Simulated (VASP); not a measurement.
A run of VASP 6.6.1 is set up as follows.

File INCAR:

```
  PREC = Accurate
  ENCUT = 600
  EDIFF = 1E-6
  ISMEAR = 0
  SIGMA = 0.1
  LREAL = False
  LASPH = True
  NELM = 60
  ALGO = Fast
  ISIF = 3
  LWAVE = False
  LCHARG = False
  GGA = PE
  IBRION = 2
  NSW = 100
  EDIFFG = -0.01
```

KPOINTS

```
Automatic mesh
0
Gamma
  14 14 14
```

The input POSCAR:

```
LaIn
1.0
    0.0000000000      3.3114959655      3.3114959655
    3.3114959655      0.0000000000      3.3114959655
    3.3114959655      3.3114959655      0.0000000000
La In
1 1
Direct
    0.5000000000      0.5000000000      0.5000000000
    0.0000000000      0.0000000000      0.0000000000
```

Potentials or basis: VASP PAW PBE potentials, release 64 (La, In_d).

Run with:

```console
$ cat potpaw_PBE.64/La/POTCAR potpaw_PBE.64/In_d/POTCAR > POTCAR
$ mpirun -np 1 vasp_std > vasp.out
```

(1) Predict the band gap on the k mesh.

(2) Predict the relaxed volume.

(3) What does it give for the relaxed cell?

## Answers

(1) none (metal or under the smearing width).

(2) 36.22 Å³/atom.

(3) a = 4.679 Å, b = 4.679 Å, c = 4.679 Å, α = 60.00°, β = 60.00°, γ = 60.00°.

Run time: the PBE cell relaxation behind this (2 atoms in its input) took 4.2 min (wall time) on one MPI rank of Intel Xeon 6975P-C (Granite Rapids). The host was shared, so the time is rough.
